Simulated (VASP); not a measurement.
# RbBr: screened Coulomb integrals of an active space by constrained RPA

RbBr, molecule in box, 2 atoms in the cell. PBE, constrained RPA for the effective Coulomb interaction; PAW potentials Br_GW, Rb_sv_GW (PBE set).

Target states: HOMO-1 to LUMO+1; Empty bands asked for: 150; Cutoff of the response function (eV): 100.

## Input

INCAR.step1:
```
ENCUT = 350 ; PREC = Accurate
ISMEAR = -1 ; SIGMA = 0.02
LASPH = T ; EDIFF = 1E-7
GGA = PE ; ALGO = Normal
NELM = 150 ; LWAVE = T
LCHARG = F
```

INCAR.step2, as INCAR.step1 but for:
```
- ALGO = Normal
- NELM = 150
+ ALGO = Exact
+ NELM = 1
+ NBANDS = 158
+ LOPTICS = T
```

INCAR.step3:
```
ENCUT = 350 ; PREC = Accurate
ISMEAR = -1 ; SIGMA = 0.02
LASPH = True ; GGA = PE
ALGO = CRPA ; NBANDS = 160
ENCUTGW = 100 ; PRECFOCK = Fast
LOCALIZED_BASIS = BLOCH ; LWAVE = False
LCHARG = False ; NCRPA_BANDS = 7 8 9 10
NTARGET_STATES = 7 8 9 10
```

KPOINTS:
```
k-points
0
Gamma
  1 1 1
```

POSCAR:
```
RbBr
1.0
    5.5000000000      0.0000000000      0.0000000000
    0.0000000000      5.5000000000      0.0000000000
    0.0000000000      0.0000000000      8.4400000000
Br Rb
1 1
Direct
    0.5000000000      0.5000000000      0.3255483400
    0.5000000000      0.5000000000      0.6744516600
```

Commands (each step's output is kept before the next begins):
```
cat potpaw_PBE.64/Br_GW/POTCAR potpaw_PBE.64/Rb_sv_GW/POTCAR > POTCAR
cp INCAR.step1 INCAR
mpirun -np 4 vasp_std > vasp.out
cp INCAR.step2 INCAR
mpirun -np 4 vasp_std > vasp.out
cp INCAR.step3 INCAR
mpirun -np 4 vasp_std > vasp.out
```

## Result

- Screened Coulomb integral, mean over all pairs of target states (eV): 4.17
- Bare Coulomb integral, mean over all pairs (eV): 7.14
- Screened exchange between different states, mean (eV): 0.24
- Bare exchange between different states, mean (eV): 0.31

Screened density-density integrals (eV):

| State | 1 | 2 | 3 | 4 |
|---|---|---|---|---|
| 1 | 6.95 | 6.22 | 2.93 | 3.11 |
| 2 | 6.22 | 6.95 | 2.93 | 3.11 |
| 3 | 2.93 | 2.93 | 4.42 | 3.87 |
| 4 | 3.11 | 3.11 | 3.87 | 4.10 |

Screened exchange integrals (eV):

| State | 1 | 2 | 3 | 4 |
|---|---|---|---|---|
| 1 | 6.95 | 0.62 | 0.02 | 0.02 |
| 2 | 0.62 | 6.95 | 0.02 | 0.02 |
| 3 | 0.02 | 0.02 | 4.42 | 0.73 |
| 4 | 0.02 | 0.02 | 0.73 | 4.10 |

Bare density-density integrals (eV):

| State | 1 | 2 | 3 | 4 |
|---|---|---|---|---|
| 1 | 12.29 | 11.31 | 4.90 | 5.27 |
| 2 | 11.31 | 12.29 | 4.90 | 5.27 |
| 3 | 4.90 | 4.90 | 7.05 | 6.39 |
| 4 | 5.27 | 5.27 | 6.39 | 6.61 |

Limits: the molecule sits in a small periodic box, and no larger one was tried.

VASP 6.6.1 took 27 s on 4 cores (Intel Xeon 6975P-C (Granite Rapids)), a shared host.
